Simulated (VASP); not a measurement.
# SbAs in VASP: further runs

Runs on SbAs. Level: PBE+D3(BJ). Tasks: single point.

All numbers are computed with VASP 6.6.1; they aren't measurements. Logs are shortened: lines on timing, memory, paths and dates and some standing lists are left out, and cuts for length are marked.

### 1 The structure

The cell holds a sheet with vacuum, 4 atoms: a = 4.908 Å, b = 4.908 Å, c = 31.360 Å, α = 90.00°, β = 90.00°, γ = 120.00°.

The cell was built by a generator and needn't be a form met in nature.

### 2 Single point, PBE+D3(BJ)

Contents of INCAR:

```
SYSTEM = SbAs
PREC = Accurate ; ENCUT = 520
EDIFF = 1E-6 ; ISMEAR = 0
SIGMA = 0.1 ; LREAL = .False.
LASPH = .True. ; NELM = 100
ALGO = Normal ; ISIF = 2
LWAVE = .False. ; LCHARG = .False.
LDIPOL = .True. ; IDIPOL = 3
DIPOL = 0.5 0.5 0.287 ; GGA = PE
IVDW = 12 ; NBANDS = 18
```

Contents of KPOINTS:

```
regular mesh
0
Gamma
  6 6 1
  0 0 0
```

Contents of POSCAR:

```
SbAs
1.0
    4.9078959260     -0.0000000032      0.0000000000
   -2.4539479602      4.2503625527      0.0000000000
    0.0000000000      0.0000000000     31.3600000000
Sb As
2 2
Direct
    0.0000000000      0.0000000000      0.2591591597
    0.6666666667      0.3333333333      0.3148204321
    0.3333333333      0.6666666667      0.2474481747
    0.3333333333      0.6666666667      0.3265314171
```

Potentials or basis: VASP PAW PBE potentials, release 64 (Sb, As).

The run is started by

```
cat potpaw_PBE.64/Sb/POTCAR potpaw_PBE.64/As/POTCAR > POTCAR
mpirun -np 1 vasp_std > vasp.out
```

OUTCAR:

```text
SYSTEM = SbAs
   PREC = Accurate
   ENCUT = 520
   EDIFF = 1E-6
   ISMEAR = 0
   LREAL = .False.
   LASPH = .True.
   NELM = 100
   ISIF = 2
   GGA = PE
   IVDW = 12
 IVDW          = 12

 ion  position               nearest neighbor table
   1  0.000  0.000  0.259-   3 2.86   3 2.86   3 2.86   2 3.33   2 3.33   2 3.33
   2  0.667  0.333  0.315-   4 2.86   4 2.86   4 2.86   1 3.33   1 3.33   1 3.33
   3  0.333  0.667  0.247-   4 2.48   1 2.86   1 2.86   1 2.86
   4  0.333  0.667  0.327-   3 2.48   2 2.86   2 2.86   2 2.86

  LATTYP: Found a hexagonal cell.
 ALAT       =     4.9078959260
 C/A-ratio  =     6.3897035456

  Lattice vectors:

 A1 = (   4.9078959260,  -0.0000000032,   0.0000000000)
 A2 = (  -2.4539479602,   4.2503625527,   0.0000000000)
 A3 = (   0.0000000000,   0.0000000000,  31.3600000000)

Analysis of symmetry for initial positions (statically):
=====================================================================
 Subroutine PRICEL returns:
 Original cell was already a primitive cell.

 Routine SETGRP: Setting up the symmetry group for a
 hexagonal supercell.

 Subroutine GETGRP returns: Found 12 space group operations
 (whereof  6 operations were pure point group operations)
 out of a pool of 24 trial point group operations.

The static configuration has the point symmetry C_3v.
 The point group associated with its full space group is D_3d.

Analysis of symmetry for dynamics (positions and initial velocities):
=====================================================================
 Subroutine PRICEL returns:
 Original cell was already a primitive cell.

 Routine SETGRP: Setting up the symmetry group for a
 hexagonal supercell.

 Subroutine GETGRP returns: Found 12 space group operations
 (whereof  6 operations were pure point group operations)
 out of a pool of 24 trial point group operations.

The dynamic configuration has the point symmetry C_3v.
 The point group associated with its full space group is D_3d.

 Subroutine INISYM returns: Found 12 space group operations
 (whereof  6 operations are pure point group operations),
 and found     1 'primitive' translations

----------------------------------------------------------------------------------------

                                     Primitive cell

  volume of cell :     654.1802

  direct lattice vectors                    reciprocal lattice vectors
     4.907895926 -0.000000003  0.000000000     0.203753302  0.117637024  0.000000000
    -2.453947960  4.250362553  0.000000000     0.000000000  0.235274047  0.000000000
     0.000000000  0.000000000 31.360000000     0.000000000  0.000000000  0.031887755

  length of vectors
     4.907895926  4.907895926 31.360000000     0.235274047  0.235274047  0.031887755

  position of ions in fractional coordinates (direct lattice)
     0.000000000  0.000000000  0.259159160
     0.666666667  0.333333333  0.314820432
     0.333333333  0.666666667  0.247448175
     0.333333333  0.666666667  0.326531417

  ion indices of the primitive-cell ions
   primitive index   ion index
                 1           1
                 2           2
                 3           3
                 4           4

----------------------------------------------------------------------------------------

 KPOINTS: regular mesh

Automatic generation of k-mesh.
 Grid dimensions read from file:
 generate k-points for:    6    6    1

 Generating k-lattice:

  Cartesian coordinates                     Fractional coordinates (reciprocal lattice)
     0.033958884  0.019606171  0.000000000     0.166666667  0.000000000  0.000000000
     0.000000000  0.039212341  0.000000000     0.000000000  0.166666667  0.000000000
     0.000000000  0.000000000  0.031887755     0.000000000  0.000000000  1.000000000

  Length of vectors
     0.039212341  0.039212341  0.031887755

  Shift w.r.t. Gamma in fractional coordinates (k-lattice)
     0.000000000  0.000000000  0.000000000

 Subroutine IBZKPT returns following result:
 ===========================================

 Found      7 irreducible k-points:

 Following reciprocal coordinates:
            Coordinates               Weight
  0.000000  0.000000  0.000000      1.000000
  0.166667 -0.000000  0.000000      6.000000
  0.333333  0.000000  0.000000      6.000000
  0.500000  0.000000  0.000000      3.000000
  0.166667  0.166667  0.000000      6.000000
  0.333333  0.166667  0.000000     12.000000
  0.333333  0.333333  0.000000      2.000000
   k-points           NKPTS =      7   k-points in BZ     NKDIM =      7   number of bands    NBANDS=     18
   number of dos      NEDOS =    301   number of ions     NIONS =      4
   total plane-waves  NPLWV = 384000
   dimension x,y,z NGX =    40 NGY =   40 NGZ =  240
   dimension x,y,z NGXF=    80 NGYF=   80 NGZF=  480
   ions per type =               2   2
   NGX,Y,Z   is equivalent  to a cutoff of  13.55, 13.55, 12.72 a.u.
   NGXF,Y,Z  is equivalent  to a cutoff of  27.10, 27.10, 25.45 a.u.
 SYSTEM =  SbAs
   PREC   = accura    normal or accurate (medium, high low for compatibility)
   ISTART =      0    job   : 0-new  1-cont  2-samecut
   ICHARG =      2    charge: 1-file 2-atom 10-const
   ISPIN  =      1    spin polarized calculation?
   LNONCOLLINEAR =      F non collinear calculations
   LSORBIT =      F    spin-orbit coupling
   LASPH  =      T    aspherical Exc in radial PAW
   ENCUT  =  520.0 eV  38.22 Ry    6.18 a.u.   9.13  9.13 58.31*2*pi/ulx,y,z
   NELM   =    100;   NELMIN=  2; NELMDL= -5     # of ELM steps
   EDIFF  = 0.1E-05   stopping-criterion for ELM
   LREAL  =      F    real-space projection
   EDIFFG = 0.1E-04   stopping-criterion for IOM
   NSW    =      0    number of steps for IOM
   IBRION =     -1    ionic relax: 0-MD 1-quasi-New 2-CG
   NFREE  =      0    steps in history (QN), initial steepest desc. (CG)
   ISIF   =      2    stress and relaxation
   ISYM   =      2    0-nonsym 1-usesym 2-fastsym
   POTIM  = 0.5000    time-step for ionic-motion
   TEBEG  =    0.0;   TEEND  =   0.0 temperature during run
   PSTRESS=    0.0 pullay stress
   NELECT =      20.0000    total number of electrons
   NUPDOWN=      -1.0000    fix difference up-down
   EMIN   =  10.00;   EMAX   =-10.00  energy-range for DOS
   EFERMI =   0.00;   METHOD = LEGACY
   ISMEAR =     0;   SIGMA  =   0.10  broadening in eV -4-tet -1-fermi 0-gaus
   EFERMI_NEDOS =   21; number of points for ismear=-14 and -15
   IALGO  =     38    algorithm
   IMIX   =      4    mixing-type and parameters
     AMIX     =   0.40;   BMIX     =  1.00
     AMIX_MAG =   1.60;   BMIX_MAG =  1.00
  volume/ion in A,a.u.               =     163.55      1103.66
  Fermi-wavevector in a.u.,A,eV,Ry     =   0.511901  0.967352  3.565302  0.262042
  Thomas-Fermi vector in A             =   1.525621
   LORBIT       =      0    0 simple, 1 ext, 2 COOP (PROOUT), +10 PAW based schemes
   GGA     = PE    functional components
   LHFCALC =     F    Hartree Fock is set to
   AEXX    =    0.0000 exact exchange contribution
   IVDW    =    12    specifies the selected vdW correction
   LEPSILON=     F    determine dielectric tensor
   LRPA    =     F    only Hartree local field effects (RPA)
 non-spin polarized calculation
 Gauss-broadening in eV      SIGMA  =   0.10
  energy-cutoff  :      520.00
  volume of cell :      654.18
 maximum number of plane-waves:     17658
 NGX is ok and might be reduce to    40
   NGX = 19   NGY = 19   NGZ =117

 dipolmoment           0.000000      0.000000     -0.000016 electrons x Angstroem

 number of electron      20.0000000 magnetization

 dipolmoment           0.000000      0.000000      0.000005 electrons x Angstroem

 Free energy of the ion-electron system (eV)
  ---------------------------------------------------
  ext. energy  EPLUGINS =         0.00000000
  ---------------------------------------------------
  free energy    TOTEN  =       -16.10574418 eV

  energy without entropy =      -16.09076375  energy(sigma->0) =      -16.09825397

 E-fermi :  -2.5473     XC(G=0):  -1.9597

 val. band max:       -2.6246060731   @ k =   0.1667   0.1667   0.0000
 cond. band min:      -2.5115656000   @ k =   0.1667   0.1667   0.0000
 fundamental gap:      0.1130404731
 Fermi energy:        -2.5472683927

 k-point     1 :       0.0000    0.0000    0.0000
  band No.  band energies     occupation
      1     -15.8962      2.00000
      2     -12.9829      2.00000
      3     -10.2795      2.00000
      4      -8.3666      2.00000
      5      -6.2527      2.00000
      6      -6.1825      2.00000
[... 10 lines left out ...]
     17       1.1511      0.00000
     18       1.6521      0.00000

 k-point     2 :       0.1667   -0.0000    0.0000
  band No.  band energies     occupation
      1     -15.7270      2.00000
      2     -12.8503      2.00000
      3     -10.8289      2.00000
      4      -9.1517      2.00000
      5      -6.6946      2.00000
      6      -6.1977      2.00000
[... 10 lines left out ...]
     17       1.4709      0.00000
     18       1.8573      0.00000

 k-point     3 :       0.3333    0.0000    0.0000
  band No.  band energies     occupation
      1     -15.2886      2.00000
      2     -12.5658      2.00000
      3     -11.7826      2.00000
      4     -10.3006      2.00000
      5      -7.2591      2.00000
      6      -5.9274      2.00000
[... 10 lines left out ...]
     17       2.0802      0.00000
     18       2.4138      0.00000

 k-point     4 :       0.5000    0.0000    0.0000
  band No.  band energies     occupation
      1     -14.9666      2.00000
      2     -12.7022      2.00000
      3     -11.8917      2.00000
      4     -10.8981      2.00000
      5      -7.4640      2.00000
      6      -5.8711      2.00000
[... 10 lines left out ...]
     17       2.7344      0.00000
     18       2.8431      0.00000

 k-point     5 :       0.1667    0.1667    0.0000
  band No.  band energies     occupation
      1     -15.4186      2.00000
      2     -12.6118      2.00000
      3     -11.5297      2.00000
      4     -10.1728      2.00000
      5      -6.7784      2.00000
      6      -5.9490      2.00000
[... 10 lines left out ...]
     17       1.9032      0.00000
     18       2.2401      0.00000

 k-point     6 :       0.3333    0.1667    0.0000
  band No.  band energies     occupation
      1     -14.9876      2.00000
      2     -12.4510      2.00000
      3     -12.0041      2.00000
      4     -11.1565      2.00000
      5      -7.1561      2.00000
      6      -5.8706      2.00000
[... 10 lines left out ...]
     17       2.2511      0.00000
     18       2.8412      0.00000

 k-point     7 :       0.3333    0.3333    0.0000
  band No.  band energies     occupation
      1     -14.8098      2.00000
      2     -12.0558      2.00000
      3     -12.0558      2.00000
      4     -12.0050      2.00000
      5      -6.7393      2.00000
      6      -6.7393      2.00000
[... 10 lines left out ...]
     17       2.7744      0.00000
     18       2.7744      0.00000

------------------------ aborting loop because EDIFF is reached ----------------------------------------

 vacuum level on the upper side and lower side of the slab       (xc-potential included)        -0.005        -0.005

 Edisp (eV)   -1.02321

 E8    (eV) :    -0.4825

  FORCE on cell =-STRESS in cart. coord.  units (eV):
  Direction    XX          YY          ZZ          XY          YZ          ZX
  --------------------------------------------------------------------------------------
  -------------------------------------------------------------------------------------
  Total       0.20020     0.20020     0.05275     0.00000     0.00000    -0.00000
  in kB       0.49033     0.49033     0.12919     0.00000     0.00000    -0.00000
  external pressure =        0.37 kB  Pullay stress =        0.00 kB

 VOLUME and BASIS-vectors are now :
 -----------------------------------------------------------------------------
  energy-cutoff  :      520.00
  volume of cell :      654.18
      direct lattice vectors                 reciprocal lattice vectors
     4.907895926 -0.000000003  0.000000000     0.203753302  0.117637024  0.000000000
    -2.453947960  4.250362553  0.000000000     0.000000000  0.235274047  0.000000000
     0.000000000  0.000000000 31.360000000     0.000000000  0.000000000  0.031887755

 POSITION                                       TOTAL-FORCE (eV/Angst)
 -----------------------------------------------------------------------------------
      0.00000      0.00000      8.12723        -0.000000     -0.000000      0.009330
      2.45395      1.41679      9.87277         0.000000      0.000000     -0.009330
      0.00000      2.83358      7.75997        -0.000000      0.000000     -0.029248
      0.00000      2.83358     10.24003         0.000000     -0.000000      0.029248
 -----------------------------------------------------------------------------------
    total drift:                                0.000000     -0.000000      0.000036

  FREE ENERGIE OF THE ION-ELECTRON SYSTEM (eV)
  ---------------------------------------------------
  free  energy   TOTEN  =       -17.1289557575 eV

  energy  without entropy=      -17.1139753321  energy(sigma->0) =      -17.12146554

 vacuum level on the upper side and lower side of the slab         1.630         1.629
```

It took 2 min on 1 thread of Intel Xeon 6975P-C (Granite Rapids), shared host; peak memory 0.76 GiB.

Results:

- Free energy: -17.1290 eV
- Largest force: 0.029 eV/Å
- Band gap on the k mesh: none (metal or under the smearing width)
- Dispersion energy per atom: -0.256 eV

Forces in eV/Å, atoms in the order of the input:
```
Sb   0.000  0.000  0.009
Sb   0.000  0.000 -0.009
As   0.000  0.000 -0.029
As   0.000  0.000  0.029
```

Levels at points of the mesh, in eV from the Fermi level:
| k point | band 6 | band 7 | band 8 | band 9 | band 10 | band 11 | band 12 | band 13 | band 14 | band 15 |
| --- | --- | --- | --- | --- | --- | --- | --- | --- | --- | --- |
| (0.00, 0.00, 0.00) | -3.64 | -3.64 | -2.52 | -2.52 | 0.12 | 0.20 | 0.20 | 0.63 | 2.03 | 2.75 |
| (0.50, 0.00, 0.00) | -3.32 | -2.68 | -2.10 | -1.71 | -0.14 | 1.82 | 2.25 | 2.68 | 2.84 | 3.43 |

Spin-orbit coupling is left out, which matters for the levels of Sb.

### 3 Single point, PBE+D3(BJ)

This run uses another cell than the first one, of 76.22 Å³/atom, 0.466 times its volume.

Contents of INCAR:

```
SYSTEM = SbAs
ALGO = Normal
DIPOL = 0.5 0.5 0.500
EDIFF = 1E-6
ENCUT = 520
GGA = PE
IDIPOL = 3
ISIF = 2
ISMEAR = 0
IVDW = 12
LASPH = .True.
LCHARG = .False.
LDIPOL = .True.
LREAL = .False.
LWAVE = .False.
NBANDS = 18
NELM = 60
PREC = Accurate
SIGMA = 0.1
```

Contents of KPOINTS:

```
k-points
0
Gamma
  6 6 1
  0 0 0
```

Contents of POSCAR:

```
SbAs
1.0
    4.4225742300      0.0000000000      0.0000000000
   -2.2112871100      3.8300617800      0.0000000000
    0.0000000000      0.0000000000     18.0000000000
Sb As
2 2
Direct
    0.0000000000      0.0000000000      0.3950000000
    0.6666666700      0.3333333300      0.6050000000
    0.3333333300      0.6666666700      0.3950000000
    0.3333333300      0.6666666700      0.6050000000
```

Potentials or basis: VASP PAW PBE potentials, release 64 (Sb, As).

The run is started by

```
cat potpaw_PBE.64/Sb/POTCAR potpaw_PBE.64/As/POTCAR > POTCAR
mpirun -np 1 vasp_std > vasp.out
```

Wall time 66 s (1 thread of Intel Xeon 6975P-C (Granite Rapids), shared host); peak memory 0.44 GiB.

It converged, with:

| Item | Value |
| --- | --- |
| Free energy | -15.6763 eV |
| Largest force | 0.285 eV/Å |
| Band gap on the k mesh | none (metal or under the smearing width) |
| Dispersion energy per atom | -0.252 eV |

Forces in eV/Å, atoms in the order of the input:
```
Sb   0.000  0.000  0.285
Sb   0.000  0.000 -0.285
As   0.000  0.000  0.029
As   0.000  0.000 -0.029
```

Levels at points of the mesh, in eV from the Fermi level:
```tsv
k point	band 6	band 7	band 8	band 9	band 10	band 11	band 12	band 13	band 14	band 15
(0.00, 0.00, 0.00)	-3.18	-3.18	-3.08	-3.08	-2.47	1.59	1.59	1.82	1.82	2.69
(0.50, 0.00, 0.00)	-4.14	-2.22	-1.57	-1.39	-1.01	-0.07	0.27	4.94	5.30	5.73
```

The run has no spin-orbit coupling, so splittings on Sb are missing.
